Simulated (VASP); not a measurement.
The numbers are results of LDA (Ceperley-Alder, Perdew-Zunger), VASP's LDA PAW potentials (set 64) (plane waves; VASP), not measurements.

A VASP calculation is set up with these files.

KPOINTS:
```
Automatic mesh
0
Gamma
14 14 8
0 0 0
```

### POSCAR
```
Ca(CdP)2
1
    4.2021465472    -0.0000000000     0.0000000000
   -2.1010732736     3.6391661275    -0.0000000000
    0.0000000000     0.0000000000     6.8282746912
Ca Cd P
1 2 2
Direct
  1.0000000000   0.0000000000   0.0000000000
  0.3333330000   0.6666670000   0.6383010945
  0.6666670000   0.3333330000   0.3616989055
  0.6666670000   0.3333330000   0.7635405556
  0.3333330000   0.6666670000   0.2364594444
```

INCAR:
```
! general
SYSTEM =Ca(CdP)2
PREC   =Accurate
ENCUT  =400
LREAL  =F
LASPH  =T
NBANDS =78

! electronic loop
EDIFF  =1E-7   ! SCF stop (eV)
NELM   =100   ! most electronic steps
ALGO   =Normal   ! blocked Davidson
LMAXMIX=4   ! l cut-off of mixed one-centre charges

! smearing
ISMEAR =0   ! Gaussian
SIGMA  =0.01   ! width (eV)

! output
LWAVE  =F
LCHARG =F
NEDOS  =1001   ! DOS grid

! other
LOPTICS=T
CSHIFT =0.1
```

POTCAR, in this order: Ca_sv Cd P (LDA.64 set). Program: vasp_std.

What VASP printed:

OSZICAR:
```
       N       E                     dE             d eps       ncg     rms          rms(c)
DAV:   1     0.363848305520E+03    0.36385E+03   -0.14726E+04 26208   0.442E+02
DAV:   2    -0.106117720409E+00   -0.36395E+03   -0.31319E+03 29368   0.164E+02
DAV:   3    -0.218960217675E+02   -0.21790E+02   -0.21349E+02 30994   0.441E+01
DAV:   4    -0.222050714659E+02   -0.30905E+00   -0.30780E+00 31648   0.474E+00
DAV:   5    -0.222088122830E+02   -0.37408E-02   -0.37404E-02 30392   0.466E-01    0.106E+01
DAV:   6    -0.204459768044E+02    0.17628E+01   -0.14767E+00 32378   0.756E+00    0.937E+00
DAV:   7    -0.203687967626E+02    0.77180E-01   -0.22720E-01 30072   0.130E+00    0.490E+00
DAV:   8    -0.203472073428E+02    0.21589E-01   -0.30924E-02 30324   0.676E-01    0.475E-01
DAV:   9    -0.203462166566E+02    0.99069E-03   -0.13704E-03 33776   0.196E-01    0.108E-01
DAV:  10    -0.203461168242E+02    0.99832E-04   -0.25775E-04 33596   0.534E-02    0.532E-02
DAV:  11    -0.203461192112E+02   -0.23870E-05   -0.34514E-05 34240   0.132E-02    0.183E-02
DAV:  12    -0.203461192107E+02    0.43565E-09   -0.26667E-06 31132   0.526E-03    0.120E-02
DAV:  13    -0.203461193934E+02   -0.18266E-06   -0.55084E-07 30680   0.238E-03    0.335E-03
DAV:  14    -0.203461194077E+02   -0.14315E-07   -0.37132E-08 21910   0.561E-04
   1 F= -.20346119E+02 E0= -.20346119E+02  d E =-.900538E-16
 imaginary and real dielectric function
```

File OUTCAR:
```
------------------------ aborting loop because EDIFF is reached ----------------------------------------
  FORCE on cell =-STRESS in cart. coord.  units (eV):
  Direction    XX          YY          ZZ          XY          YZ          ZX
  --------------------------------------------------------------------------------------
  Total       -0.0203225     -0.0203225     -0.0245666     -0.0000000      0.0000000      0.0000000
  in kB       -0.3118202     -0.3118202     -0.3769397     -0.0000000      0.0000000      0.0000000
  external PRESSURE =      -0.3335267 kB  Pullay stress =       0.0000000 kB
  volume of cell :      104.42
      direct lattice vectors                 reciprocal lattice vectors
     4.202146547  0.000000000  0.000000000     0.237973614  0.137394112  0.000000000
    -2.101073274  3.639166127  0.000000000     0.000000000  0.274788225  0.000000000
     0.000000000  0.000000000  6.828274691     0.000000000  0.000000000  0.146449879
  FREE ENERGIE OF THE ION-ELECTRON SYSTEM (eV)
  ---------------------------------------------------
  free  energy   TOTEN  =       -20.3461194077 eV

  energy  without entropy=      -20.3461194077  energy(sigma->0) =      -20.34611941

 plasma frequency squared (from intraband transitions) (eV^2)
  --------------------------------------------------------------------------------------
       0.000       0.000       0.000
       0.000       0.000      -0.000
       0.000      -0.000       0.000

 plasma frequency squared (from interband transitions, int dw w eps(2)(w)) (eV^2)
  --------------------------------------------------------------------------------------
     377.551       0.000       0.000       0.000      -0.000       0.000
       0.000      -0.000     377.551       0.000      -0.000      -0.000
      -0.000      -0.000      -0.000       0.000     378.840       0.000
```
(Selected blocks of OUTCAR.)

**OUTCAR**
```
 val. band max:        4.1126293029   @ k =   0.0000   0.0000   0.0000

 cond. band min:       5.0534986950   @ k =   0.0000   0.0000   0.0000


 Fermi energy:         4.1627243397

 k-point     1 :       0.0000    0.0000    0.0000
  band No.  band energies     occupation
      1     -36.0632      2.00000
      2     -17.4726      2.00000
      3     -17.3743      2.00000
      4     -17.3743      2.00000
      5      -7.3985      2.00000
      6      -6.7049      2.00000
      7      -5.1169      2.00000
      8      -5.1169      2.00000
      9      -5.0818      2.00000
     10      -5.0818      2.00000
     11      -4.6647      2.00000
     12      -4.6647      2.00000
     13      -4.4717      2.00000
     14      -4.2672      2.00000
     15      -4.2672      2.00000
     16      -4.1807      2.00000
     17      -1.2284      2.00000
     18       2.6999      2.00000
     19       2.6999      2.00000
     20       3.9638      2.00000
     21       4.1126      2.00000
     22       4.1126      2.00000
     23       5.0535      0.00000
     24       5.2604      0.00000
     25       6.4219      0.00000
     26       6.6198      0.00000
     27       6.6198      0.00000
     28       7.8574      0.00000
     29       7.8574      0.00000
     30       8.7179      0.00000
     31       8.7180      0.00000
     32      10.2516      0.00000
     33      11.9039      0.00000
     34      11.9040      0.00000
     35      12.0887      0.00000
     36      13.1998      0.00000
     37      13.6813      0.00000
     38      13.6814      0.00000
     39      13.7669      0.00000
     40      13.8379      0.00000
     41      14.3932      0.00000
     42      14.3933      0.00000
     43      17.0845      0.00000
     44      17.0846      0.00000
     45      17.3842      0.00000
     46      18.8440      0.00000
     47      20.4556      0.00000
     48      20.4557      0.00000
     49      21.3502      0.00000
     50      21.3503      0.00000
     51      22.3544      0.00000
...
```

The dielectric response may not be converged in the k-mesh; for small gaps it tends to come out too large.

The structure comes from a computed database's CaCd2P2 entry (P-3m1); how it stands against other phases isn't given here. It was relaxed first, which changed the volume by -7 %.
